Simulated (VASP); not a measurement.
Calculation: PBEsol GGA, VASP's PBE PAW potentials (set 64) (plane waves; VASP).

A VASP calculation is set up with these files.

**INCAR**
```
SYSTEM = TaN
PREC = Accurate
ENCUT = 520
EDIFF = 1E-7
NELM = 100
ALGO = Normal
LREAL = .FALSE.
LASPH = .TRUE.
ISMEAR = 0
SIGMA = 0.05
GGA = PS
LMAXMIX = 6
LWAVE = .FALSE.
LCHARG = .FALSE.
LORBIT = 11
ICHARG = 11
```

### KPOINTS
```
k-points along high-symmetry lines
10
Line-mode
Reciprocal
  0.000000   0.000000   0.000000 ! GAMMA
  0.500000   0.000000   0.000000 ! M

  0.500000   0.000000   0.000000 ! M
  0.333333   0.333333   0.000000 ! K

  0.333333   0.333333   0.000000 ! K
  0.000000   0.000000   0.000000 ! GAMMA

  0.000000   0.000000   0.000000 ! GAMMA
  0.000000   0.000000   0.500000 ! A

  0.000000   0.000000   0.500000 ! A
  0.500000   0.000000   0.500000 ! L

  0.500000   0.000000   0.500000 ! L
  0.333333   0.333333   0.500000 ! H

  0.333333   0.333333   0.500000 ! H
  0.000000   0.000000   0.500000 ! A

  0.500000   0.000000   0.500000 ! L
  0.500000   0.000000   0.000000 ! M

  0.333333   0.333333   0.500000 ! H
  0.333333   0.333333   0.000000 ! K
```

### POSCAR
```
TaN
5.1943830
  1.0000000584   0.0000000000   0.0000000000
 -0.5000000292   0.8660254792   0.0000000000
  0.0000000000   0.0000000000   0.5616484711
Ta N
3 3
Cartesian
  0.0000000000   0.0000000000   0.5616484711
 -0.0000005000   0.5773506082   0.2808242356
  0.5000005292   0.2886748711   0.2808242356
  0.5000000292   0.0000000000   0.5616484711
  0.2500000146   0.4330127396   0.5616484711
 -0.2500000146   0.4330127396   0.5616484711
```

POTCAR, in this order: Ta_pv N (PBE.64 set). Program: vasp_std. Read from the step before: CHGCAR.

What VASP printed:

### OSZICAR
```
       N       E                     dE             d eps       ncg     rms          rms(c)
DAV:   1     0.444616052091E+03    0.44462E+03   -0.26960E+04  5048   0.180E+03
DAV:   2    -0.367724396224E+02   -0.48139E+03   -0.46804E+03  5656   0.502E+02
DAV:   3    -0.685520660342E+02   -0.31780E+02   -0.30892E+02  6596   0.108E+02
DAV:   4    -0.693418744672E+02   -0.78981E+00   -0.78019E+00  6152   0.159E+01
DAV:   5    -0.693641624759E+02   -0.22288E-01   -0.22210E-01  6428   0.216E+00
DAV:   6    -0.693647133758E+02   -0.55090E-03   -0.54978E-03  6284   0.306E-01
DAV:   7    -0.693647374749E+02   -0.24099E-04   -0.24076E-04  6512   0.503E-02
DAV:   8    -0.693647385119E+02   -0.10370E-05   -0.10356E-05  5608   0.875E-03
DAV:   9    -0.693647385760E+02   -0.64085E-07   -0.64717E-07  4832   0.201E-03
   1 F= -.69364739E+02 E0= -.69364377E+02  d E =-.723075E-03
```

### OUTCAR
```
 val. band max:        7.8767737634   @ k =   0.2778   0.0000   0.5000

 cond. band min:       7.9460239250   @ k =   0.1481   0.1481   0.5000



 k-point     1 :       0.0000    0.0000    0.0000
  band No.  band energies     occupation
      1     -28.1459      2.00000
      2     -28.1459      2.00000
      3     -27.7651      2.00000
      4     -27.7651      2.00000
      5     -27.5471      2.00000
      6     -27.4488      2.00000
      7     -27.4488      2.00000
      8     -27.4122      2.00000
      9     -26.6769      2.00000
     10     -10.3937      2.00000
     11      -7.0982      2.00000
     12      -7.0980      2.00000
     13      -2.2788      2.00000
     14       0.8201      2.00000
     15       0.8202      2.00000
     16       1.8152      2.00000
     17       1.8153      2.00000
     18       2.4159      2.00000
     19       4.8275      2.00000
     20       5.0201      2.00000
     21       5.0202      2.00000
     22       5.5235      2.00000
     23       5.9342      2.00000
     24       6.7231      2.00000
     25       6.7231      2.00000
     26       8.7627      0.00000
     27       8.7627      0.00000
     28       9.1986      0.00000

 k-point     2 :       0.0556    0.0000    0.0000
  band No.  band energies     occupation
      1     -28.1485      2.00000
      2     -28.1449      2.00000
      3     -27.7620      2.00000
      4     -27.7615      2.00000
      5     -27.5461      2.00000
      6     -27.4532      2.00000
      7     -27.4496      2.00000
      8     -27.4131      2.00000
      9     -26.6769      2.00000
     10     -10.3747      2.00000
     11      -7.1367      2.00000
     12      -7.0958      2.00000
     13      -2.2276      2.00000
     14       0.7534      2.00000
     15       0.8308      2.00000
     16       1.8127      2.00000
     17       1.8266      2.00000
     18       2.4621      2.00000
     19       4.7873      2.00000
     20       4.8760      2.00000
     21       5.0169      2.00000
...
```

The density is held fixed in this step, so its total energy and stress have no physical meaning. TaN is a metal here: band 25 is filled at Γ and empty at M, so the printed "val. band max" and "cond. band min" are only the sampled levels nearest the Fermi level, not the edges of a gap. Unless said otherwise, spin-orbit coupling is left out, though it shifts the bands of the heavy elements here.

The structure comes from a measured TaN entry (P6/mmm) of the Crystallography Open Database, whose conditions weren't checked. It was relaxed first and kept its P6/mmm symmetry.
